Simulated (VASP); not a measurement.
All values below come from revTPSS meta-GGA, VASP's PBE PAW potentials (set 64) (plane waves; VASP 6.6.1).

VASP input:

INCAR:
```
SYSTEM=PbTe
PREC=Accurate; ENCUT=520; LREAL=.False.
LASPH=.True.
EDIFF=1E-6; NELM=100; ALGO=Normal
LMAXMIX=4; LMIXTAU=.True.
ISMEAR=0; SIGMA=0.05
METAGGA=RTPSS
IBRION=2; NSW=60; ISIF=3
EDIFFG=-0.01
LWAVE=.False.; LCHARG=.False.
```

**POSCAR**
```
PbTe
1
    0.0000000000     3.2300000000     3.2300000000
    3.2300000000     0.0000000000     3.2300000000
    3.2300000000     3.2300000000     0.0000000000
Te Pb
1 1
Direct
  0.5000000000   0.5000000000   0.5000000000
  0.0000000000   0.0000000000   0.0000000000
```

**KPOINTS**
```
K-points
0
Gamma
 7 7 7
```

POTCAR, in this order: Te Pb_d (PBE.64 set). Program: vasp_std.

The run wrote:

OUTCAR:
```
 ion  position               nearest neighbor table
   1  0.500  0.500  0.500-   2 3.23   2 3.23   2 3.23   2 3.23   2 3.23   2 3.23
   2  0.000  0.000  0.000-   1 3.23   1 3.23   1 3.23   1 3.23   1 3.23   1 3.23
  LATTYP: Found a face centered cubic cell.
 ALAT       =     6.4600000000
 Subroutine PRICEL returns:
 Original cell was already a primitive cell.
 Subroutine GETGRP returns: Found 48 space group operations
The static configuration has the point symmetry O_h .
The dynamic configuration has the point symmetry O_h .
 Subroutine INISYM returns: Found 48 space group operations
 Subroutine IBZKPT returns following result:
 Found     20 irreducible k-points:

 Following reciprocal coordinates:
            Coordinates               Weight
  0.000000  0.000000  0.000000      1.000000
  0.142857  0.000000  0.000000      8.000000
  0.285714  0.000000  0.000000      8.000000
  0.428571  0.000000  0.000000      8.000000
  0.142857  0.142857  0.000000      6.000000
  0.285714  0.142857  0.000000     24.000000
  0.428571  0.142857  0.000000     24.000000
 -0.428571  0.142857  0.000000     24.000000
 -0.285714  0.142857  0.000000     24.000000
 -0.142857  0.142857  0.000000     12.000000
  0.285714  0.285714  0.000000      6.000000
  0.428571  0.285714  0.000000     24.000000
 -0.428571  0.285714  0.000000     24.000000
 -0.285714  0.285714  0.000000     12.000000
  0.428571  0.428571  0.000000      6.000000
 -0.428571  0.428571  0.000000     12.000000
  0.428571  0.285714  0.142857     24.000000
 -0.428571  0.285714  0.142857     48.000000
 -0.428571  0.428571  0.142857     24.000000
 -0.285714  0.428571  0.142857     24.000000
   k-points           NKPTS =     20   k-points in BZ     NKDIM =     20   number of bands    NBANDS=     14
   number of dos      NEDOS =    301   number of ions     NIONS =      2
   total plane-waves  NPLWV =  46656
   dimension x,y,z NGX =    36 NGY =   36 NGZ =   36
   dimension x,y,z NGXF=    72 NGYF=   72 NGZF=   72
   ions per type =               1   1
   PREC   = accura    normal or accurate (medium, high low for compatibility)
   ISTART =      0    job   : 0-new  1-cont  2-samecut
   ICHARG =      2    charge: 1-file 2-atom 10-const
   ISPIN  =      1    spin polarized calculation?
   LNONCOLLINEAR =      F non collinear calculations
   LSORBIT =      F    spin-orbit coupling
   INIWAV =      1    electr: 0-lowe 1-rand  2-diag
   ENCUT  =  520.0 eV  38.22 Ry    6.18 a.u.   8.49  8.49  8.49*2*pi/ulx,y,z
   NELM   =    100;   NELMIN=  2; NELMDL= -5     # of ELM steps
   EDIFF  = 0.1E-05   stopping-criterion for ELM
   LREAL  =      F    real-space projection
   NLSPLINE    = F    spline interpolate recip. space projectors
   LMAXMIX     =    4 max onsite mixed and CHGCAR
   VOSKOWN=      0    Vosko Wilk Nusair interpolation
   EDIFFG = -.1E-01   stopping-criterion for IOM
   NSW    =     60    number of steps for IOM
   NBLOCK =      1;   KBLOCK =     60    inner block; outer block
   IBRION =      2    ionic relax: 0-MD 1-quasi-New 2-CG
   NFREE  =      1    steps in history (QN), initial steepest desc. (CG)
   ISIF   =      3    stress and relaxation
   ISYM   =      2    0-nonsym 1-usesym 2-fastsym
   TEIN   =    0.0    initial temperature
   TEBEG  =    0.0;   TEEND  =   0.0 temperature during run
   SMASS  =  -3.00    Nose mass-parameter (am)
   PSTRESS=    0.0 pullay stress
   NELECT =      20.0000    total number of electrons
   EFERMI =   0.00;   METHOD = LEGACY
   ISMEAR =     0;   SIGMA  =   0.05  broadening in eV -4-tet -1-fermi 0-gaus
   IALGO  =     38    algorithm
   LDIAG  =      T    sub-space diagonalisation (order eigenvalues)
   IMIX   =      4    mixing-type and parameters
     AMIX     =   0.40;   BMIX     =  1.00
     AMIX_MAG =   1.60;   BMIX_MAG =  1.00
...
```

**OSZICAR**
```
       N       E                     dE             d eps       ncg     rms          rms(c)
DAV:   1     0.209150332807E+03    0.20915E+03   -0.93081E+03   560   0.140E+03
DAV:   2     0.628690971416E+02   -0.14628E+03   -0.14394E+03   590   0.346E+02
DAV:   3     0.528856270497E+02   -0.99835E+01   -0.99046E+01   740   0.985E+01
DAV:   4     0.526640700486E+02   -0.22156E+00   -0.22147E+00   684   0.173E+01
DAV:   5     0.526574951289E+02   -0.65749E-02   -0.65748E-02   770   0.255E+00    0.396E+00
DAV:   6     0.565610172849E+02    0.39035E+01   -0.65576E+00   578   0.343E+01    0.208E+00
DAV:   7     0.556375373893E+02   -0.92348E+00   -0.75010E-01   560   0.117E+01    0.139E+00
DAV:   8     0.561861327283E+02    0.54860E+00   -0.51063E-01   608   0.581E+00    0.110E+00
DAV:   9     0.556683231086E+02   -0.51781E+00   -0.44530E-01   560   0.768E+00    0.908E-01
DAV:  10     0.556506110001E+02   -0.17712E-01   -0.21455E-02   572   0.183E+00    0.696E-01
DAV:  11     0.556524760676E+02    0.18651E-02   -0.48056E-03   632   0.788E-01    0.424E-01
DAV:  12     0.556534998369E+02    0.10238E-02   -0.63997E-03   578   0.600E-01    0.209E-01
DAV:  13     0.556526257089E+02   -0.87413E-03   -0.11581E-03   572   0.307E-01    0.146E-01
DAV:  14     0.556524801541E+02   -0.14555E-03   -0.23991E-04   620   0.984E-02    0.346E-02
DAV:  15     0.556524957334E+02    0.15579E-04   -0.14354E-05   728   0.378E-02    0.188E-02
DAV:  16     0.556524823788E+02   -0.13355E-04   -0.60988E-05   566   0.804E-02    0.193E-02
DAV:  17     0.556524825270E+02    0.14825E-06   -0.10785E-05   590   0.480E-02    0.201E-02
DAV:  18     0.556524785924E+02   -0.39347E-05   -0.97161E-07   328   0.166E-02    0.143E-02
DAV:  19     0.556524794371E+02    0.84478E-06   -0.32416E-06   412   0.229E-02
   1 F= 0.55652479E+02 E0= 0.55652479E+02  d E =0.556525E+02
       N       E                     dE             d eps       ncg     rms          rms(c)
DAV:   1     0.555536887742E+02   -0.98790E-01   -0.35440E+00   680   0.343E+01    0.174E+00
DAV:   2     0.556316167310E+02    0.77928E-01   -0.14027E-01   686   0.651E+00    0.715E-01
DAV:   3     0.556503846992E+02    0.18768E-01   -0.91942E-02   692   0.522E+00    0.150E-01
DAV:   4     0.556495182663E+02   -0.86643E-03   -0.48999E-03   632   0.117E+00    0.788E-02
DAV:   5     0.556511199473E+02    0.16017E-02   -0.28606E-03   566   0.861E-01    0.581E-02
DAV:   6     0.556492068704E+02   -0.19131E-02   -0.12899E-03   572   0.566E-01    0.260E-02
DAV:   7     0.556492168061E+02    0.99358E-05   -0.78238E-05   714   0.130E-01    0.976E-03
DAV:   8     0.556491862435E+02   -0.30563E-04   -0.18652E-05   578   0.455E-02    0.609E-03
DAV:   9     0.556491819454E+02   -0.42982E-05   -0.71618E-06   566   0.444E-02    0.245E-03
DAV:  10     0.556491803150E+02   -0.16304E-05   -0.26123E-06   420   0.273E-02    0.225E-03
DAV:  11     0.556491803306E+02    0.15605E-07   -0.11486E-07   292   0.533E-03
   2 F= 0.55649180E+02 E0= 0.55649180E+02  d E =-.329911E-02
       N       E                     dE             d eps       ncg     rms          rms(c)
DAV:   1     0.556443639095E+02   -0.48164E-02   -0.16323E-01   680   0.711E+00    0.381E-01
DAV:   2     0.556481099596E+02    0.37461E-02   -0.68562E-03   680   0.145E+00    0.155E-01
DAV:   3     0.556489723784E+02    0.86242E-03   -0.41835E-03   686   0.112E+00    0.311E-02
DAV:   4     0.556489275505E+02   -0.44828E-04   -0.21818E-04   602   0.245E-01    0.171E-02
DAV:   5     0.556489724216E+02    0.44871E-04   -0.12898E-04   560   0.187E-01    0.125E-02
DAV:   6     0.556488946372E+02   -0.77784E-04   -0.58086E-05   560   0.125E-01    0.509E-03
DAV:   7     0.556488944007E+02   -0.23651E-06   -0.26546E-06   522   0.247E-02
   3 F= 0.55648894E+02 E0= 0.55648894E+02  d E =-.358504E-02
```

**OUTCAR**
```
------------------------ aborting loop because EDIFF is reached ----------------------------------------
  FORCE on cell =-STRESS in cart. coord.  units (eV):
  Direction    XX          YY          ZZ          XY          YZ          ZX
  --------------------------------------------------------------------------------------
  Total       -0.0078286     -0.0078286     -0.0078286     -0.0000000     -0.0000000      0.0000000
  in kB       -0.1824073     -0.1824073     -0.1824073     -0.0000000     -0.0000000      0.0000000
  external PRESSURE =      -0.1824073 kB  Pullay stress =       0.0000000 kB
  volume of cell :       68.76
      direct lattice vectors                 reciprocal lattice vectors
     0.000000000  3.251682500  3.251682500    -0.153766550  0.153766550  0.153766550
     3.251682500  0.000000000  3.251682500     0.153766550 -0.153766550  0.153766550
     3.251682500  3.251682500 -0.000000000     0.153766550  0.153766550 -0.153766550
  FREE ENERGIE OF THE ION-ELECTRON SYSTEM (eV)
  ---------------------------------------------------
  free  energy   TOTEN  =        55.6488944007 eV

  energy  without entropy=       55.6488944007  energy(sigma->0) =       55.64889440

 reached required accuracy - stopping structural energy minimisation
```
(Selected blocks of OUTCAR.)

File CONTCAR:
```
PbTe
   1.00000000000000
     0.0000000000000000    3.2516825000171972    3.2516825000171972
     3.2516825000171972    0.0000000000000000    3.2516825000171972
     3.2516825000171972    3.2516825000171972   -0.0000000000000000
  Te              Pb
     1     1
Direct
     0.5000000000000000    0.5000000000000000    0.5000000000000000
     0.0000000000000000    0.0000000000000000    0.0000000000000000
```

File OUTCAR:
```
 val. band max:        5.1678251618   @ k =   0.4286   0.0000   0.0000

 cond. band min:       6.2406747127   @ k =   0.4286   0.0000   0.0000


 Fermi energy:         5.4156483032

 k-point     1 :       0.0000    0.0000    0.0000
  band No.  band energies     occupation
      1     -11.5176      2.00000
      2     -11.5176      2.00000
      3     -11.5086      2.00000
      4     -11.5086      2.00000
      5     -11.5086      2.00000
      6      -6.6836      2.00000
      7      -0.2572      2.00000
      8       4.0270      2.00000
      9       4.0270      2.00000
     10       4.0270      2.00000
     11       9.4542      0.00000
     12       9.4542      0.00000
     13       9.4542      0.00000
     14      11.1368      0.00000

 k-point     2 :       0.1429    0.0000    0.0000
  band No.  band energies     occupation
      1     -11.5199      2.00000
      2     -11.5199      2.00000
      3     -11.5081      2.00000
      4     -11.5059      2.00000
      5     -11.5059      2.00000
      6      -6.5105      2.00000
      7      -0.8028      2.00000
      8       4.0726      2.00000
      9       4.0726      2.00000
     10       4.3125      2.00000
     11       8.4662      0.00000
     12       8.7290      0.00000
     13       8.7290      0.00000
     14      10.8864      0.00000

 k-point     3 :       0.2857    0.0000    0.0000
  band No.  band energies     occupation
      1     -11.5258      2.00000
      2     -11.5258      2.00000
      3     -11.5072      2.00000
      4     -11.4989      2.00000
      5     -11.4989      2.00000
      6      -6.0228      2.00000
      7      -1.9552      2.00000
      8       4.2145      2.00000
      9       4.2145      2.00000
     10       4.7828      2.00000
     11       7.1422      0.00000
     12       7.5925      0.00000
     13       7.5925      0.00000
     14      11.4104      0.00000

 k-point     4 :       0.4286    0.0000    0.0000
  band No.  band energies     occupation
...
```

Energy and stress use the plane-wave basis of the starting cell. Unless said otherwise, spin-orbit coupling is left out, though it shifts the bands of the heavy elements here.

The compound is PbTe in the rock salt structure. This run relaxes it. Symmetry was kept, so distortions that lower it aren't found.
